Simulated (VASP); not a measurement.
Here is the system:

```
CELL_PARAMETERS angstrom
      0.00000     3.73441     3.73441
      3.73441     0.00000     3.73441
      3.73441     3.73441     0.00000
ATOMIC_POSITIONS crystal
  K  0.25000 0.25000 0.25000
  K  0.75000 0.75000 0.75000
  Se 0.00000 0.00000 0.00000
```

All values below come from LDA (Ceperley-Alder, Perdew-Zunger), VASP's LDA PAW potentials (set 64) (plane waves; VASP). Settings: 530 eV cut-off, 5×5×5 Γ-centred mesh, Gaussian smearing of 0.050 eV, potentials K_sv Se.

**Question.** Give the elastic stiffness tensor with the ions relaxed (GPa, in the frame of the cell).

**Answer.** 
|  | xx | yy | zz | yz | xz | xy |
|---|---|---|---|---|---|---|
| xx | 34.0 | 13.6 | 13.6 | 0.0 | 0.0 | 0.0 |
| yy | 13.6 | 34.0 | 13.6 | 0.0 | 0.0 | 0.0 |
| zz | 13.6 | 13.6 | 34.0 | 0.0 | 0.0 | 0.0 |
| yz | 0.0 | 0.0 | 0.0 | 8.8 | 0.0 | 0.0 |
| xz | 0.0 | 0.0 | 0.0 | 0.0 | 8.8 | 0.0 |
| xy | 0.0 | 0.0 | 0.0 | 0.0 | 0.0 | 8.8 |

**Question.** What does the run give for the Hill bulk modulus, Hill shear modulus, Young's modulus, Poisson's ratio?

**Answer.** 
- Hill bulk modulus: 20.4 GPa
- Hill shear modulus: 9.3 GPa
- Young's modulus: 24.3 GPa
- Poisson's ratio: 0.301

The structure comes from a computed database's K2Se entry (Fm-3m); how it stands against other phases isn't given here. It was relaxed first, which changed the volume by -8 %.
